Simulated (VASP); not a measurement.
Calculation: PBE GGA, VASP's PBE PAW potentials (set 64) (plane waves; VASP).

VASP ran on this input.

### INCAR
```
SYSTEM=TiC
PREC=Accurate; ENCUT=600; LREAL=F
LASPH=T
EDIFF=1E-7; NELM=100; ALGO=Normal
LMAXMIX=4
ISMEAR=1; SIGMA=0.1
GGA=PE
ISIF=2
LWAVE=F; LCHARG=F
```

### POSCAR
```
TiC
1
    0.0000000000     2.1671076643     2.1020944344
    2.1020944344     0.0000000000     2.1020944344
    2.1020944344     2.1671076643     0.0000000000
Ti C
1 1
Direct
  0.0000000000   0.0000000000   0.0000000000
  0.5000000000   0.5000000000   0.5000000000
```

File KPOINTS:
```
Regular mesh
0
Gamma
14 14 14
0 0 0
```

POTCAR, in this order: Ti_sv C (PBE.64 set). Program: vasp_std.

Q: Predict the energy per atom (σ→0), pressure, band gap (on the k-mesh).

A: 
```json
{
 "energy per atom (σ→0)": "-9.315 eV/atom",
 "band gap (on the k-mesh)": "none (metal, semimetal or under 0.01 eV)",
 "pressure": "17.51 GPa"
}
```

### OSZICAR
```
...
DAV:   9    -0.186330567186E+02   -0.99418E-02   -0.72637E-02  7004   0.307E+00    0.820E-01
DAV:  10    -0.186302784196E+02    0.27783E-02   -0.14619E-02  7648   0.184E+00    0.397E-01
DAV:  11    -0.186298410342E+02    0.43739E-03   -0.27380E-03  6620   0.739E-01    0.738E-02
DAV:  12    -0.186297904629E+02    0.50571E-04   -0.28433E-04  6316   0.277E-01    0.221E-02
DAV:  13    -0.186297757547E+02    0.14708E-04   -0.31135E-05  8100   0.893E-02    0.435E-03
DAV:  14    -0.186297754254E+02    0.32925E-06   -0.94080E-07  6880   0.113E-02    0.151E-03
DAV:  15    -0.186297755089E+02   -0.83454E-07   -0.16283E-07  5596   0.261E-03
   1 F= -.18629776E+02 E0= -.18629759E+02  d E =-.502887E-04
```

The compound is TiC in the rock salt structure. This cell was strained or had an atom moved on purpose.
